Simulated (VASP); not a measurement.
A run of VASP 6.6.1 is set up as follows.

Contents of INCAR:

```
SYSTEM = Cu5C2
ALGO = Normal
BPARAM = 11.95
CPARAM = 0.0093
EDIFF = 1E-6
ENCUT = 520
ISIF = 2
ISMEAR = -1
IVDW_NL = 2
LASPH = .True.
LCHARG = .True.
LELF = .True.
LMIXTAU = .True.
LREAL = .False.
LUSE_VDW = .True.
LVACPOTAV = .True.
LVHAR = .True.
LWAVE = .False.
METAGGA = R2SCAN
NELM = 100
PREC = Accurate
SIGMA = 0.05
```

File KPOINTS:

```
k-points
0
Gamma
  12 12 1
  0 0 0
```

POSCAR

```
Cu5C2
1.0
    2.5560000000      0.0000000000      0.0000000000
   -1.2780000000      2.2135609321      0.0000000000
    0.0000000000      0.0000000000     24.7480000000
Cu C
5 2
Direct
    0.0000000000      0.0000000000      0.2626474867
    0.3333333333      0.6666666667      0.3469775335
    0.6666666667      0.3333333333      0.4313075804
    0.0000000000      0.0000000000      0.5156376273
    0.3333333333      0.6666666667      0.5999676742
    0.3333333333      0.6666666667      0.7373525133
    0.6666666667      0.3333333333      0.7373525133
```

Potentials or basis: VASP PAW PBE potentials, release 64 (Cu, C).

The run is started by

```sh
$ cat potpaw_PBE.64/Cu/POTCAR potpaw_PBE.64/C/POTCAR > POTCAR
$ mpirun -np 1 vasp_std > vasp.out
```

(1) What does it give for the band gap on the k mesh?

(2) What does it give for the largest force?

Answers

(1) none (metal or under the smearing width).

(2) 0.269 eV/Å.

Caveat: the PAW data sets were made with another functional, which shifts forces and pressure a little.

Run time: the VASP run behind this (7 atoms in its input) took 39 min on one MPI rank of Intel Xeon Platinum 8259CL (Skylake/Cascade Lake). The host was shared, so the time is rough.
